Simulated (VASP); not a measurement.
Level of theory: PBEsol GGA, VASP's PBE PAW potentials (set 64) (plane waves; VASP). Each cell was relaxed at this level, without spin-orbit coupling.

Which of these comes out without a gap?
(A) HfB2, P6/mmm (191)
(B) BeTe, F-43m (216)
(C) SnO2, P4_2/mnm (136)
(D) Na2S, Fm-3m (225)

A, HfB2, P6/mmm (191). The others have gaps of 0.88 eV (SnO2, P4_2/mnm (136)), 2.43 eV (Na2S, Fm-3m (225)), 1.83 eV (BeTe, F-43m (216)).
